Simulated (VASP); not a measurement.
A convergence study with VASP on Sn (diamond): one setting is varied, all else stays as given below, so the limit is that of these other settings. ε∞ is the independent-particle value. Grey tin has no gap in PBE, so its ε∞ depends strongly on the k-mesh: on the coarse mesh used here, the rows show the convergence with bands, not a converged dielectric constant.

```xyz
2
Lattice="0.0000 3.2445 3.2445 3.2445 0.0000 3.2445 3.2445 3.2445 0.0000" Properties=species:S:1:pos:R:3 pbc="T T T"
Sn     0.0000     0.0000     0.0000
Sn     1.6222     1.6222     1.6222
```

All values below come from PBE GGA, VASP's PBE PAW potentials (set 64) (plane waves; VASP). The tightest run used: 550 eV cut-off, 6×6×6 Γ-centred mesh, Gaussian smearing of 0.050 eV, potentials Sn_d.

```tsv
setting	mean ε∞	bands
NBANDS = 15	54.01	15
NBANDS = 16	55.88	16
NBANDS = 18	56.95	18
```

**Question.** These are the cheaper rows. Estimate the results at NBANDS = 142, and how far the last row shown lies from them.

**Answer.** 
| quantity | tightest run | last row shown is off by |
|---|---|---|
| mean ε∞ | 57.19 | -0.24 |

VASP warned of too few bands at NBANDS = 15.

The compound is Sn in the diamond structure, grey tin, stable below 13 °C. The cell was not relaxed at this level.
